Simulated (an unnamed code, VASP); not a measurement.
# Cross-check of Be3BiP (antiperovskite type (invented)) between VASP and the unnamed code, part 2 of 2

Aim: how closely do two programs agree when they are given the same cell, functional and k mesh? The cell is generated by rule, not measured, and may not be a known phase. The cell is taken from a series of runs on this material, whose earlier steps may have relaxed, scaled, displaced or heated it; both programs get it as it stands.

VASP 6.6.1 and the unnamed code.

So far: The starting structure; VASP: relaxation of cell and atoms, LDA.

## Step 3: unnamed code: relaxation of cell and atoms, LDA

Level of this step: the unnamed code beside VASP: Kohn-Sham DFT, plane waves, LDA (unnamed code).

The unnamed code runs on its default PAW (the set named soft_2) files.

The same cell, functional (in two slightly different forms), mesh and smearing now go to the unnamed code, which takes its cutoff from its data sets.

Contents of input.yaml:

```yaml
crystal:
  lattice:
    - [4.606, 0.0, 0.0]
    - [0.0, 4.606, 0.0]
    - [0.0, 0.0, 4.606]
  atoms:
    - { symbol: Bi, position: [0.0, 0.0, 0.0] }
    - { symbol: P, position: [0.5, 0.5, 0.5] }
    - { symbol: Be, position: [0.5, 0.5, 0.0] }
    - { symbol: Be, position: [0.5, 0.0, 0.5] }
    - { symbol: Be, position: [0.0, 0.5, 0.5] }
kpoints:
  mp_grid: { grid: [4, 4, 4] }
hamiltonian:
  xc: lda
scf:
  occupations: { method: gaussian, width: 0.1 }
output:
  forces: true
  stress: true
  eigenvalues: true
relax:
  adjacent_minimum: "off"
  f_tol: 0.05
  max_steps: 80
  cell: { stress_tol: 0.5 }
```

The run is started by

```bash
$ dft run input.yaml --threads 4 --pin off --max-ram 9216MiB --backend cpu --events-out ev --progress --plain --runs-dir out
```

Numbers of over 12 decimals in the logs are rounded to 6 here.

The log of the run:

```text
The last accepted step is kept in <dir> (removed where the run ends without a failure and the disk answers)
Engine: dft, aarch64-unknown-linux-gnu
Pseudopotentials: kind: paw
Pseudopotential: Bi, paw, valence charge 15, recommended cutoff 420 eV (normal), Bi.paw
Pseudopotential: P, paw, valence charge 5, recommended cutoff 420 eV (normal), P.paw
Pseudopotential: Be, paw, valence charge 2, recommended cutoff 420 eV (normal), Be.paw
Functional definition: SPW92
  exchange = slater_x
  correlation = pw_c
Crystal: 5 atoms, lattice volume = 97.717 Å³
Basis set: ecut = 420 eV, 1935 PW (Γ)
Bands: 18, of which v1, the nominal top of the filled ones, is band 13 counted from 1 (12 counted from 0)
Symmetry: 48 space group operations
Space group: Pm-3m (ITA 221), of the structure as read, at distance tolerance 4.6e-5 Å
k-points: 10 of 64
Non-local potential: Bi, projectors of the file, l = 0: 2, l = 1: 2, l = 2: 2, l = 3: 2
Non-local potential: P, projectors of the file, l = 0: 2, l = 1: 2, l = 2: 2
Non-local potential: Be, projectors of the file, l = 0: 2, l = 1: 2, l = 2: 1
PAW form: soft (Blöchl's): semilocal exchange-correlation on the pseudo side does not see the compensation charge
PAW frozen core: Bi, regenerated for the run's functional, and the local potential with it (the file was generated under x = pbe(κ = 0.804, μ = 0.219515), c = pbe(β = 0.066725))
PAW frozen core: P, regenerated for the run's functional, and the local potential with it (the file was generated under x = pbe(κ = 0.804, μ = 0.219515), c = pbe(β = 0.066725))
PAW frozen core: Be, regenerated for the run's functional, and the local potential with it (the file was generated under x = pbe(κ = 0.804, μ = 0.219515), c = pbe(β = 0.066725))
PAW one-centre angular grid: Bi, 590 points (default); XC on 64 Gauss nodes
PAW one-centre angular grid: P, 110 points (default); XC on 64 Gauss nodes
PAW one-centre angular grid: Be, 110 points (default); XC on 64 Gauss nodes
Initial density: superposition of atomic densities (neutral atoms: chi_scale 0, normalization atom), corrected by the library's trained network
Initial wavefunctions: pseudopotential atomic-orbital guess
Functional: x = slater, c = lda
SCF iter   1: F=—  HF=-13072.778950 eV  |F-HF|=—  |Δ(HF+E_count)|=         —  Δρ=7.26e-3  dr2=1.41e-1  ethr=1.77e-3  ⟨swp⟩=7.1  Hψ=1056  notcnv=0
preconditioner: auto → Resta (q_TF=auto, 2.188 Å⁻¹)  ε∞=5.5  [insulator: Δε(μ)=0.225 eV  Ē_g=7.095 eV  σ=0.100 eV  W_gap=0.87  n_scr=18 (ndim 8)  ℏωp=15.0 eV  f_vac=0.000  D(μ)=1.94/eV (n_scr^D=6)  ε∞_Penn≈5.5]
SCF iter   2: F=—  HF=-13072.742927 eV  |F-HF|=—  |Δ(HF+E_count)|=   3.60e-2  Δρ=2.84e-3  dr2=1.68e-2  ethr=5.42e-4  ⟨swp⟩=1.4  Hψ=273  notcnv=0  defer=2
SCF iter   3: F=—  HF=-13072.737528 eV  |F-HF|=—  |Δ(HF+E_count)|=   5.40e-3  Δρ=5.15e-4  dr2=3.58e-4  ethr=6.47e-5  ⟨swp⟩=2.0  Hψ=217  notcnv=0  defer=2
SCF iter   4: F=—  HF=-13072.737423 eV  |F-HF|=—  |Δ(HF+E_count)|=   1.05e-4  Δρ=1.68e-4  dr2=3.57e-5  ethr=1.38e-6  ⟨swp⟩=2.0  Hψ=244  notcnv=0  defer=2
SCF iter   5: F=—  HF=-13072.737353 eV  |F-HF|=—  |Δ(HF+E_count)|=   7.02e-5  Δρ=3.06e-5  dr2=1.80e-6  ethr=1.37e-7  ⟨swp⟩=2.0  Hψ=231  notcnv=0  defer=2
SCF iter   6: F=—  HF=-13072.737353 eV  |F-HF|=—  |Δ(HF+E_count)|=   2.25e-7  Δρ=9.67e-6  dr2=1.34e-7  ethr=6.92e-9  ⟨swp⟩=2.4  Hψ=272  notcnv=0  defer=2
SCF iter   7: F=-13072.737353 eV  HF=-13072.737353 eV  |F-HF|=4.94e-9  |Δ(HF+E_count)|=   2.22e-8  Δρ=1.80e-6  dr2=7.42e-9  ethr=3.85e-10  ⟨swp⟩=9.1  Hψ=890  notcnv=0
SCF 1 converged in 7 iterations: F = -13072.737353 eV  dr2 = 7.42e-9
  greatest PAW one-centre occupation: 0.988 electrons in one spin orbital (limit 2), on the Bi atom at site 0 (counted from 0), in its partial waves of l = 2
relax step   1: F+E_penalty+E_count = -13072.73735277 eV  Δ(F+E_penalty+E_count) = +0.000e0 eV  max|allowed force component| = 1.296e-29 eV/Å  Δτ_max = 0.0000 Å  P = -13.333 GPa  Ω = 97.717 Å³  (7 SCF iters, dr2 threshold 1.00e-7 eV, accepted)
[...]
relax step   2: F+E_penalty+E_count = -13073.67568425 eV  Δ(F+E_penalty+E_count) = -9.383e-1 eV  max|allowed force component| = 1.180e-30 eV/Å  Δτ_max = 0.0000 Å  P = -7.752 GPa  Ω = 84.112 Å³  energy of the carried Pulay correction = +1.853e-3 eV  (6 SCF iters, dr2 threshold 5.00e-7 eV, accepted)
[...]
relax step   3: F+E_penalty+E_count = -13073.87081091 eV  Δ(F+E_penalty+E_count) = -1.951e-1 eV  max|allowed force component| = 3.080e-30 eV/Å  Δτ_max = 0.0000 Å  P = +4.160 GPa  Ω = 72.079 Å³  energy of the carried Pulay correction = +3.740e-3 eV  (6 SCF iters, dr2 threshold 5.00e-7 eV, accepted)
[...]
relax step   4: F+E_penalty+E_count = -13073.91023384 eV  Δ(F+E_penalty+E_count) = -3.942e-2 eV  max|allowed force component| = 2.524e-30 eV/Å  Δτ_max = 0.0000 Å  P = -0.372 GPa  Ω = 75.627 Å³  energy of the carried Pulay correction = +3.156e-3 eV  (5 SCF iters, dr2 threshold 5.00e-7 eV, accepted)
[...]
relax step   5: F+E_penalty+E_count = -13073.90822182 eV  Δ(F+E_penalty+E_count) = +2.012e-3 eV  max|allowed force component| = 6.732e-30 eV/Å  Δτ_max = 0.0000 Å  P = -0.387 GPa  Ω = 75.627 Å³  stress off target by 3.87e-1 GPa  SCF on the basis re-selected at this cell (its energy is not comparable with the rows above)  (4 SCF iters)
basis re-selected at this cell: Δ(F+E_penalty+E_count) = +2.012e-3 eV, ΔP = -0.015 GPa vs the last step (what re-selecting the basis moved, of the pressure what is left beyond the Pulay correction that the steps carried, after the strain that the cell walked since its last selection, with what the two solves' SCF thresholds leave and, on support functions, any second-order correction that the steps lacked; it is no measure of the basis error at this ecutwfc). The dense FFT grid was sized anew with the basis: this SCF ran on 30×30×30 points, the steps before it on 32×32×32, so part of this shift can come from that change (see relax.cell in the input reference). [rest of the remark cut]
SCF converged after 4 iterations
Free energy (F): -13073.908222 eV
Harris-Foulkes:  -13073.908222 eV  (|F-HF|=1.75e-10)
Internal energy: -13073.901733 eV  (E = F + TS)
E sigma→0 (E₀):  -13073.904977 eV
Entropy (-TS):   -0.006489 eV (-1.298 meV/atom)
Fermi energy:    9.033962 eV
--- Per-component energies (eV) ---
  E_band       = -71.176560
  E_kinetic    = 434.553984
  E_local      = -1671.962776  (includes V_loc(G=0)·N_el)
  E_nonlocal   = 612.277181
  E_hartree    = 561.502374
  E_xc         = -269.598117
  E_vxc        = -267.095874  (∫ρ·V_xc dr)
  E_paw        = -11058.342595  (= ΣΔE_a)
  E_vpaw       = -301.953428  (= ΣTr[D̂ρ^β])
  E_aug_tail   = -0.000542  (compensation charges beyond the density's cutoff)
  E_ewald      = -1682.534569
  E_core_change = 0.203328  (= ΣΔE_core)
  E_smearing   = -0.006489  (= −TS)
  E_closure    = 0.000000  (closes the sum)
  Σ components = -13073.908222   (vs F -13073.908222, Δ=0.00e0)
--- Forces (eV/Å), atoms counted from 1 ---
  atom   1  Bi     0.00000000     0.00000000     0.00000000
  atom   2  P      0.00000000    -0.00000000    -0.00000000
  atom   3  Be     0.00000000     0.00000000    -0.00000000
  atom   4  Be    -0.00000000    -0.00000000     0.00000000
  atom   5  Be     0.00000000     0.00000000     0.00000000
  max |Σ_I F_I| component: 1.10e-29 eV/Å
--- Stress (GPa, compression-positive) ---
       -0.386589      -0.000000       0.000000
       -0.000000      -0.386589       0.000000
        0.000000       0.000000      -0.386589
  P = ⅓ Tr σ = -0.3866 GPa (-3.866 kbar)
--- Band table (eV; the first three rows and the last of 10) ---
  k-point 0: bands = [... 9 lower, 3.5866, 8.6335, 8.6335, 9.5705, 9.5705, 9.5705, 12.2911, 12.8640, ... 1 higher]
  k-point 1: bands = [... 9 lower, 3.9203, 7.3781, 8.7222, 8.7222, 8.9483, 10.6285, 11.7492, 12.3871, ... 1 higher]
  k-point 2: bands = [... 9 lower, 4.5530, 5.9127, 7.7213, 7.7213, 9.5566, 10.5937, 13.0600, 13.0600, ... 1 higher]
  k-point 9: bands = [... 9 lower, 3.6002, 4.6272, 4.6272, 4.6272, 12.7551, 12.7551, 15.7698, 15.7698, ... 1 higher]
--- Relaxed structure (4 steps of the walk, 4 accepted, 1 SCFs on fresh bases) ---
  F+E_penalty+E_count = -13073.90822182 eV   max|allowed force component| = 6.732e-30 eV/Å   (the final SCF, on the basis selected at the relaxed cell)
  cell:  # Å, volume = 75.6271 Å³
    - [4.228884, 0, 0]
    - [0, 4.228884, 0]
    - [0, 0, 4.228884]
  atoms:
    - { symbol: Bi, position: [0, 0, 0] }
    - { symbol: P, position: [0.500000, 0.500000, 0.500000] }
    - { symbol: Be, position: [0.500000, 0.500000, 0] }
    - { symbol: Be, position: [0.500000, 0, 0.500000] }
    - { symbol: Be, position: [0, 0.500000, 0.500000] }
```

The job ended after 2.2 s (4 threads of Arm Neoverse V2, shared host; peak memory 0.36 GiB).

The column dr2 measures how far the density is from self-consistency, as an energy; F and HF (Harris–Foulkes) agree once it is small.

## Step 4: Side by side

Known differences besides the potentials themselves: the two LDA forms differ slightly; the cutoff is 420 eV in the unnamed code and 600 eV in VASP; VASP's log shows a relativistic correction to its local exchange, the unnamed code's none; the unnamed code adds a Pulay correction to the stress that steers its cell, VASP none. Total energies have different zeros and are not compared.

The two programs side by side:

```
                                         quantity  unnamed  VASP  difference
                                      volume (Å³)   75.63  75.49     +0.19 %
edge a after relaxation, in the typed setting (Å)   4.229  4.226     +0.06 %
```

## Step 5: Results

```json
{"difference in volume (relaxation of cell and atoms, LDA)": "0.19 %"}
```

**Reading.** The difference in volume is 0.19 % (relaxation of cell and atoms, LDA), within the 1.2 % picked in this series as the mark of a large difference, as far as the stopping tolerances let one tell. How closely two codes agree says nothing of how well the functional describes the real material.

[Lines on the potential files, build, host, timing and source positions are cut from VASP's logs without a mark.]

[Logs are printed without paths, hosts, clocks, repeated set-up lines and the standing remarks that a program may print on its own settings, such as how far it seeks lower states.]

[Hosts, paths, dates, database ids (printed as entryN), source tags and the programs' standing remarks are cut or masked in the printed files.]

[VASP runs that did not converge can be left out without a line of their own.]
